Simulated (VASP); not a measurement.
```
CELL_PARAMETERS angstrom
      0.00000     4.20892     4.35754
      2.44256     0.00000     4.35754
      2.44256     4.20892     0.00000
ATOMIC_POSITIONS crystal
  Ti 0.50000 0.50000 0.50000
  Ti 0.75000 0.75000 0.75000
  Si 0.83743 0.16257 0.83743
  Si 0.16257 0.83743 0.16257
  Si 0.41257 0.08743 0.41257
  Si 0.08743 0.41257 0.08743
```

The numbers are results of PBE GGA, VASP's PBE PAW potentials (set 64) (plane waves; VASP 6.6.1), not measurements. Run with 300 eV cut-off, 7×7×7 Γ-centred mesh, Gaussian smearing of 0.20 eV, potentials Ti_sv Si.

At this cut-off the stress carries a Pulay error, which pulls relaxed volumes low. Energy and stress use the plane-wave basis of the starting cell.

The ions, cell shape and volume are relaxed. What does this cell relax into?

```
CELL_PARAMETERS angstrom
      0.00000     4.12200     4.28998
      2.40018     0.00000     4.28998
      2.40018     4.12200     0.00000
ATOMIC_POSITIONS crystal
  Ti 0.50000 0.50000 0.50000
  Ti 0.75000 0.75000 0.75000
  Si 0.83741 0.16259 0.83741
  Si 0.16259 0.83741 0.16259
  Si 0.41259 0.08741 0.41259
  Si 0.08741 0.41259 0.08741
```
Space group Fddd (70), at a tolerance of 0.03 Å.

How do energy and volume change from the first to the last step?

The energy (σ→0) changes by -18.0 meV/atom and the volume by -5.3 %, in 8 ionic steps.

```csv
step,E(σ→0) (eV),max force (eV/Å),pressure (GPa),volume (Å³)
1,-40.5575,0.018,-6.88,89.60
2,-40.5951,0.043,6.51,81.54
3,-40.6629,0.012,-0.09,85.02
4,-40.6629,0.013,0.06,84.93
5,-40.6657,0.003,0.15,84.74
6,-40.6657,0.005,0.14,84.77
7,-40.6657,0.005,0.12,84.77
8,-40.6657,0.002,-0.07,84.89
```

The structure comes from a computed database's TiSi2 entry, but its cell was scaled before the run, so the volume change mostly undoes that and isn't the database cell's own misfit; how it stands against other phases isn't given here. This run relaxes it. Symmetry was kept, so distortions that lower it aren't found. The run is one of a series of settings (EDIFFG = -0.01, IBRION = 2, ISIF = 3, NSW = 50 against the base run), some of them coarse on purpose.
